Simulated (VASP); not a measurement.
# NaTaS3 (Pm-3m) in VASP: a series of runs

NaTaS3 is run at these levels: r2SCAN; tasks: single point, relaxation of cell and atoms.

Program: VASP 6.6.1. These are calculated values, not measurements. Logs are shortened: lines on timing, memory, paths and dates and some standing lists are left out, and cuts for length are marked.

## (1) The cell of the first run

The structure is cubic, space group Pm-3m (No. 221). The conventional cell has a = 4.810 Å, b = 4.810 Å, c = 4.810 Å, α = 90.00°, β = 90.00°, γ = 90.00°. Na (site symmetry m-3m) has 12 S at 3.40 Å and 8 Ta at 4.17 Å within 4.5 Å. Ta (site symmetry m-3m) has 6 S at 2.40 Å within 3.2 Å. Within 3.2 Å of S (site symmetry 4/mmm) lie 2 Ta at 2.40 Å.

## (2) Single point, r2SCAN

POSCAR reads:

```
NaTaS3
1.0
    4.8096187781      0.0000000000      0.0000000000
    0.0000000000      4.8096187781      0.0000000000
    0.0000000000      0.0000000000      4.8096187781
Na Ta S
1 1 3
Direct
    0.0000000000      0.0000000000      0.0000000000
    0.5000000000      0.5000000000      0.5000000000
    0.5000000000      0.0000000000      0.5000000000
    0.0000000000      0.5000000000      0.5000000000
    0.5000000000      0.5000000000      0.0000000000
```

INCAR.step1 reads:

```
ALGO     = Normal         # electronic algorithm
EDIFF    = 1E-4           # SCF threshold, eV
ENCUT    = 520            # plane-wave cutoff, eV
GGA      = PE             # functional
ISMEAR   = 0              # smearing method
LASPH    = True           # aspherical terms in the spheres
LCHARG   = False          # write CHGCAR
LREAL    = False          # projectors in reciprocal space
LWAVE    = True           # write WAVECAR
NBANDS   = 26             # bands
NELM     = 80             # most SCF steps
PREC     = Accurate       # precision mode
SIGMA    = 0.03           # smearing width, eV
```

INCAR.step2 reads:

```
ALGO     = Normal         # electronic algorithm
EDIFF    = 1E-7           # SCF threshold, eV
ENCUT    = 520            # plane-wave cutoff, eV
ISIF     = 2              # what is computed and relaxed
ISMEAR   = 0              # smearing method
ISTART   = 1            
LASPH    = True           # aspherical terms in the spheres
LCHARG   = False          # write CHGCAR
LMIXTAU  = True         
LREAL    = False          # projectors in reciprocal space
LWAVE    = False          # write WAVECAR
METAGGA  = R2SCAN         # meta-GGA
NBANDS   = 26             # bands
NELM     = 80             # most SCF steps
PREC     = Accurate       # precision mode
SIGMA    = 0.03           # smearing width, eV
```

KPOINTS reads:

```
k-points
0
Gamma
  6 6 6
```

Potentials or basis: VASP PAW PBE potentials, release 64 (Na_pv, Ta_pv, S).

On the command line:

```
$ cat potpaw_PBE.64/Na_pv/POTCAR potpaw_PBE.64/Ta_pv/POTCAR potpaw_PBE.64/S/POTCAR > POTCAR
$ cp INCAR.step1 INCAR
$ mpirun -np 1 vasp_std > vasp.out
$ cp INCAR.step2 INCAR
$ mpirun -np 1 vasp_std > vasp.out
```

OUTCAR:

```text
EDIFF = 1E-7
   ENCUT = 520
   ISIF = 2
   ISMEAR = 0
   ISTART = 1
   LASPH = True
   LREAL = False
   METAGGA = R2SCAN
   NELM = 80
   PREC = Accurate

 ion  position               nearest neighbor table
   1  0.000  0.000  0.000-
   2  0.500  0.500  0.500-   3 2.40   4 2.40   5 2.40   5 2.40   3 2.40   4 2.40
   3  0.500  0.000  0.500-   2 2.40   2 2.40
   4  0.000  0.500  0.500-   2 2.40   2 2.40
   5  0.500  0.500  0.000-   2 2.40   2 2.40

  LATTYP: Found a simple cubic cell.
 ALAT       =     4.8096187781

  Lattice vectors:

 A1 = (   4.8096187781,   0.0000000000,   0.0000000000)
 A2 = (   0.0000000000,   4.8096187781,   0.0000000000)
 A3 = (   0.0000000000,   0.0000000000,   4.8096187781)

Analysis of symmetry for initial positions (statically):
=====================================================================
 Subroutine PRICEL returns:
 Original cell was already a primitive cell.

 Routine SETGRP: Setting up the symmetry group for a
 simple cubic supercell.

 Subroutine GETGRP returns: Found 48 space group operations
 (whereof 48 operations were pure point group operations)
 out of a pool of 48 trial point group operations.

The static configuration has the point symmetry O_h .

Analysis of symmetry for dynamics (positions and initial velocities):
=====================================================================
 Subroutine PRICEL returns:
 Original cell was already a primitive cell.

 Routine SETGRP: Setting up the symmetry group for a
 simple cubic supercell.

 Subroutine GETGRP returns: Found 48 space group operations
 (whereof 48 operations were pure point group operations)
 out of a pool of 48 trial point group operations.

The dynamic configuration has the point symmetry O_h .

 Subroutine INISYM returns: Found 48 space group operations
 (whereof 48 operations are pure point group operations),
 and found     1 'primitive' translations

----------------------------------------------------------------------------------------

                                     Primitive cell

  volume of cell :     111.2582

  direct lattice vectors                    reciprocal lattice vectors
     4.809618778  0.000000000  0.000000000     0.207916687  0.000000000  0.000000000
     0.000000000  4.809618778  0.000000000     0.000000000  0.207916687  0.000000000
     0.000000000  0.000000000  4.809618778     0.000000000  0.000000000  0.207916687

  length of vectors
     4.809618778  4.809618778  4.809618778     0.207916687  0.207916687  0.207916687

  position of ions in fractional coordinates (direct lattice)
     0.000000000  0.000000000  0.000000000
     0.500000000  0.500000000  0.500000000
     0.500000000  0.000000000  0.500000000
     0.000000000  0.500000000  0.500000000
     0.500000000  0.500000000  0.000000000

  ion indices of the primitive-cell ions
   primitive index   ion index
                 1           1
                 2           2
                 3           3
                 4           4
                 5           5

----------------------------------------------------------------------------------------

 KPOINTS: k-points

Automatic generation of k-mesh.
 Grid dimensions read from file:
 generate k-points for:    6    6    6

 Generating k-lattice:

  Cartesian coordinates                     Fractional coordinates (reciprocal lattice)
     0.034652781  0.000000000  0.000000000     0.166666667  0.000000000  0.000000000
     0.000000000  0.034652781  0.000000000     0.000000000  0.166666667  0.000000000
     0.000000000  0.000000000  0.034652781     0.000000000  0.000000000  0.166666667

  Length of vectors
     0.034652781  0.034652781  0.034652781

  Shift w.r.t. Gamma in fractional coordinates (k-lattice)
     0.000000000  0.000000000  0.000000000

 Subroutine IBZKPT returns following result:
 ===========================================

 Found     20 irreducible k-points:

 Following reciprocal coordinates:
            Coordinates               Weight
  0.000000  0.000000  0.000000      1.000000
  0.166667  0.000000  0.000000      6.000000
  0.333333  0.000000  0.000000      6.000000
  0.500000  0.000000  0.000000      3.000000
  0.166667  0.166667  0.000000     12.000000
  0.333333  0.166667  0.000000     24.000000
[... 12 lines left out ...]
  0.500000  0.500000  0.333333      6.000000
  0.500000  0.500000  0.500000      1.000000
   k-points           NKPTS =     20   k-points in BZ     NKDIM =     20   number of bands    NBANDS=     26
   number of dos      NEDOS =    301   number of ions     NIONS =      5
   total plane-waves  NPLWV =  46656
   dimension x,y,z NGX =    36 NGY =   36 NGZ =   36
   dimension x,y,z NGXF=    72 NGYF=   72 NGZF=   72
   ions per type =               1   1   3
   NGX,Y,Z   is equivalent  to a cutoff of  12.44, 12.44, 12.44 a.u.
   NGXF,Y,Z  is equivalent  to a cutoff of  24.89, 24.89, 24.89 a.u.
 SYSTEM =  unknown system
   PREC   = accura    normal or accurate (medium, high low for compatibility)
   ISTART =      1    job   : 0-new  1-cont  2-samecut
   ICHARG =      0    charge: 1-file 2-atom 10-const
   ISPIN  =      1    spin polarized calculation?
   LNONCOLLINEAR =      F non collinear calculations
   LSORBIT =      F    spin-orbit coupling
   LASPH  =      T    aspherical Exc in radial PAW
   ENCUT  =  520.0 eV  38.22 Ry    6.18 a.u.   8.94  8.94  8.94*2*pi/ulx,y,z
   NELM   =     80;   NELMIN=  2; NELMDL=  0     # of ELM steps
   EDIFF  = 0.1E-06   stopping-criterion for ELM
   LREAL  =      F    real-space projection
   EDIFFG = 0.1E-05   stopping-criterion for IOM
   NSW    =      0    number of steps for IOM
   IBRION =     -1    ionic relax: 0-MD 1-quasi-New 2-CG
   NFREE  =      0    steps in history (QN), initial steepest desc. (CG)
   ISIF   =      2    stress and relaxation
   ISYM   =      2    0-nonsym 1-usesym 2-fastsym
   POTIM  = 0.5000    time-step for ionic-motion
   TEBEG  =    0.0;   TEEND  =   0.0 temperature during run
   PSTRESS=    0.0 pullay stress
   NELECT =      36.0000    total number of electrons
   NUPDOWN=      -1.0000    fix difference up-down
   EMIN   =  10.00;   EMAX   =-10.00  energy-range for DOS
   EFERMI =   0.00;   METHOD = LEGACY
   ISMEAR =     0;   SIGMA  =   0.03  broadening in eV -4-tet -1-fermi 0-gaus
   EFERMI_NEDOS =   21; number of points for ismear=-14 and -15
   IALGO  =     38    algorithm
   IMIX   =      4    mixing-type and parameters
     AMIX     =   0.40;   BMIX     =  1.00
     AMIX_MAG =   1.60;   BMIX_MAG =  1.00
  volume/ion in A,a.u.               =      22.25       150.16
  Fermi-wavevector in a.u.,A,eV,Ry     =   1.123910  2.123883 17.186533  1.263175
  Thomas-Fermi vector in A             =   2.260579
   LORBIT       =      0    0 simple, 1 ext, 2 COOP (PROOUT), +10 PAW based schemes
   METAGGA = R2SCAN    functional components
   LHFCALC =     F    Hartree Fock is set to
   AEXX    =    0.0000 exact exchange contribution
   IVDW    =     0    specifies the selected vdW correction
   LEPSILON=     F    determine dielectric tensor
   LRPA    =     F    only Hartree local field effects (RPA)
 non-spin polarized calculation
 Gauss-broadening in eV      SIGMA  =   0.03
  energy-cutoff  :      520.00
  volume of cell :      111.26
 maximum number of plane-waves:      3028
 NGX is ok and might be reduce to    36
   NGX = 17   NGY = 17   NGZ = 17

 number of electron      35.9999974 magnetization

 Free energy of the ion-electron system (eV)
  ---------------------------------------------------
  ext. energy  EPLUGINS =         0.00000000
  ---------------------------------------------------
  free energy    TOTEN  =       -81.21124659 eV

  energy without entropy =      -81.21124659  energy(sigma->0) =      -81.21124659

 E-fermi :   2.9352     XC(G=0):  -9.6616

 val. band max:        2.8075029224   @ k =   0.5000   0.3333   0.3333
 cond. band min:       3.0583544840   @ k =   0.5000   0.5000   0.0000
 fundamental gap:      0.2508515616
 Fermi energy:         2.9351909794

 k-point     1 :       0.0000    0.0000    0.0000
  band No.  band energies     occupation
      1     -33.8414      2.00000
      2     -33.8414      2.00000
      3     -33.8414      2.00000
      4     -21.8985      2.00000
      5     -21.8985      2.00000
      6     -21.8985      2.00000
[... 18 lines left out ...]
     25       8.6536      0.00000
     26       9.5636      0.00000

 k-point     2 :       0.1667    0.0000    0.0000
  band No.  band energies     occupation
      1     -33.8437      2.00000
      2     -33.8413      2.00000
      3     -33.8413      2.00000
      4     -21.8988      2.00000
      5     -21.8985      2.00000
      6     -21.8985      2.00000
[... 18 lines left out ...]
     25       9.2994      0.00000
     26       9.7791      0.00000

 k-point     3 :       0.3333    0.0000    0.0000
  band No.  band energies     occupation
      1     -33.8484      2.00000
      2     -33.8412      2.00000
      3     -33.8412      2.00000
      4     -21.8994      2.00000
      5     -21.8984      2.00000
      6     -21.8984      2.00000
[... 18 lines left out ...]
     25       9.5332      0.00000
     26      11.2727      0.00000

 k-point     4 :       0.5000    0.0000    0.0000
  band No.  band energies     occupation
      1     -33.8508      2.00000
      2     -33.8412      2.00000
      3     -33.8412      2.00000
      4     -21.8997      2.00000
      5     -21.8984      2.00000
      6     -21.8984      2.00000
[... 18 lines left out ...]
     25       8.9336      0.00000
     26      11.3124      0.00000
[... 380 lines left out ...]
      1     -33.8505      2.00000
      2     -33.8481      2.00000
      3     -33.8480      2.00000
      4     -21.8993      2.00000
      5     -21.8990      2.00000
      6     -21.8990      2.00000
[... 18 lines left out ...]
     25      10.9446      0.00000
     26      11.1053      0.00000

 k-point    19 :       0.5000    0.5000    0.3333
  band No.  band energies     occupation
      1     -33.8504      2.00000
      2     -33.8504      2.00000
      3     -33.8480      2.00000
      4     -21.8993      2.00000
      5     -21.8993      2.00000
      6     -21.8990      2.00000
[... 18 lines left out ...]
     25      10.5343      0.00000
     26      11.1501      0.00000

 k-point    20 :       0.5000    0.5000    0.5000
  band No.  band energies     occupation
      1     -33.8503      2.00000
      2     -33.8503      2.00000
      3     -33.8503      2.00000
      4     -21.8992      2.00000
      5     -21.8992      2.00000
      6     -21.8992      2.00000
[... 18 lines left out ...]
     25      10.0089      0.00000
     26      12.2402      0.00000

------------------------ aborting loop because EDIFF is reached ----------------------------------------

  FORCE on cell =-STRESS in cart. coord.  units (eV):
  Direction    XX          YY          ZZ          XY          YZ          ZX
  --------------------------------------------------------------------------------------
  -------------------------------------------------------------------------------------
  Total        0.0031562      0.0031562      0.0031562     -0.0000000     -0.0000000      0.0000000
  in kB        0.0454513      0.0454513      0.0454513     -0.0000000     -0.0000000      0.0000000
  external PRESSURE =       0.0454513 kB  Pullay stress =       0.0000000 kB

 VOLUME and BASIS-vectors are now :
 -----------------------------------------------------------------------------
  energy-cutoff  :      520.00
  volume of cell :      111.26
      direct lattice vectors                 reciprocal lattice vectors
     4.809618778  0.000000000  0.000000000     0.207916687  0.000000000  0.000000000
     0.000000000  4.809618778  0.000000000     0.000000000  0.207916687  0.000000000
     0.000000000  0.000000000  4.809618778     0.000000000  0.000000000  0.207916687

 POSITION                                       TOTAL-FORCE (eV/Angst)
 -----------------------------------------------------------------------------------
      0.00000      0.00000      0.00000         0.000000      0.000000      0.000000
      2.40481      2.40481      2.40481         0.000000      0.000000      0.000000
      2.40481      0.00000      2.40481         0.000000      0.000000      0.000000
      0.00000      2.40481      2.40481         0.000000      0.000000      0.000000
      2.40481      2.40481      0.00000         0.000000      0.000000      0.000000
 -----------------------------------------------------------------------------------
    total drift:                                0.000000      0.000000      0.000000

  FREE ENERGIE OF THE ION-ELECTRON SYSTEM (eV)
  ---------------------------------------------------
  free  energy   TOTEN  =       -81.2112465875 eV

  energy  without entropy=      -81.2112465874  energy(sigma->0) =      -81.21124659
```

It took 65 s on 1 thread of Intel Xeon 6975P-C (Granite Rapids), shared host; peak memory 0.25 GiB.

Results:

* Free energy: -81.2112 eV
* Pressure: 0.0 GPa
* Band gap on the k mesh: zero (bands 18 and 19 overlap by 0.48 eV)

Caveat: the PAW data sets were made with another functional, which shifts forces and pressure a little; spin-orbit coupling is left out, which moves the levels of the heavy elements.

(Part 1 of 2 ends here.)
